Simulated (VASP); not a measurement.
Method: RPA correlation on PBE orbitals, VASP's PBE PAW potentials (set 64) (plane waves; VASP).

A VASP calculation is set up with these files.

### POSCAR
```
C
1
    1.2300000000    -2.1304220000     0.0000000000
    1.2300000000     2.1304220000     0.0000000000
    0.0000000000     0.0000000000     6.0390000000
C
4
Direct
  0.0000000000   0.0000000000   0.2500000000
  0.0000000000   0.0000000000   0.7500000000
  0.3333330000   0.6666670000   0.2500000000
  0.6666670000   0.3333330000   0.7500000000
```

**INCAR**
```
# general
SYSTEM  = C
PREC    = Normal
ENCUT   = 500
LREAL   = .FALSE.
LASPH   = .TRUE.
NBANDS  = 824

# electronic loop
ALGO    = ACFDT

# smearing
ISMEAR  = -1
SIGMA   = 0.1

# functional
GGA     = PE

# output
LWAVE   = .FALSE.
LCHARG  = .FALSE.

# other
NOMEGA  = 16
ENCUTGW = 300
```

### KPOINTS
```
Automatic mesh
0
G
  6 6 2
```

POTCAR, in this order: C_GW_new (PBE.64 set). Program: vasp_std. Read from the step before: WAVECAR. No WAVEDER was found, so the run went on without the orbitals' derivatives with respect to k.

The run wrote:

**OSZICAR**
```
energies w=
    0.000    0.010    0.000    0.034    0.000    0.066    0.000    0.117
    0.000    0.204    0.000    0.356    0.000    0.632    0.000    1.142
    0.000    2.114    0.000    4.021    0.000    7.886    0.000   16.035
    0.000   34.033    0.000   76.167    0.000  183.596    0.000  526.276
NQ=   1    0.0000    0.0000    0.0000,
 performed       7438000 updates of chi_q(r,r)
NQ=   2    0.1667    0.0000    0.0000,
 performed      14878000 updates of chi_q(r,r)
NQ=   3    0.3333    0.0000    0.0000,
 performed      22318000 updates of chi_q(r,r)
NQ=   4    0.5000    0.0000    0.0000,
 performed      29760000 updates of chi_q(r,r)
NQ=   5    0.1667    0.1667    0.0000,
 performed      37201000 updates of chi_q(r,r)
NQ=   6    0.3333    0.1667    0.0000,
 performed      44643000 updates of chi_q(r,r)
NQ=   7    0.3333    0.3333    0.0000,
 performed      52083000 updates of chi_q(r,r)
NQ=   8    0.0000    0.0000    0.5000,
 performed      59523000 updates of chi_q(r,r)
NQ=   9    0.1667    0.0000    0.5000,
 performed      66963000 updates of chi_q(r,r)
NQ=  10    0.3333    0.0000    0.5000,
 performed      74403000 updates of chi_q(r,r)
NQ=  11    0.5000    0.0000    0.5000,
 performed      81845000 updates of chi_q(r,r)
NQ=  12    0.1667    0.1667    0.5000,
 performed      89285000 updates of chi_q(r,r)
NQ=  13    0.3333    0.1667    0.5000,
 performed      96726000 updates of chi_q(r,r)
NQ=  14    0.3333    0.3333    0.5000,
 performed     104168000 updates of chi_q(r,r)
```

File OUTCAR:
```


      cutoff energy     smooth cutoff   RPA   correlation   Hartree contr. to MP2
---------------------------------------------------------------------------------
            300.000           240.000      -26.5082395267      -41.7603486747
            285.714           228.571      -26.4038949651      -41.6479616059
            272.109           217.687      -26.2903367339      -41.5251244620
            259.151           207.321      -26.1670948462      -41.3912942959
            246.811           197.449      -26.0337069312      -41.2458659808
            235.058           188.046      -25.8889056213      -41.0873986874
            223.865           179.092      -25.7342156870      -40.9174018295
            213.204           170.564      -25.5665142952      -40.7322724730
  linear regression
  converged value                          -27.9199808766      -43.3034521475
```
(Selected blocks of OUTCAR.)

The mesh is coarse, so the correlation energy is not converged in k-points.

The compound is C in the graphite structure. This cell is one point of a scan of the layer spacing: c is at 0.9 of its reference value, with the in-plane lattice constant held fixed. The k-mesh is coarse (spacing up to 0.52 per Å, 2π included), so the numbers may not be converged in it.
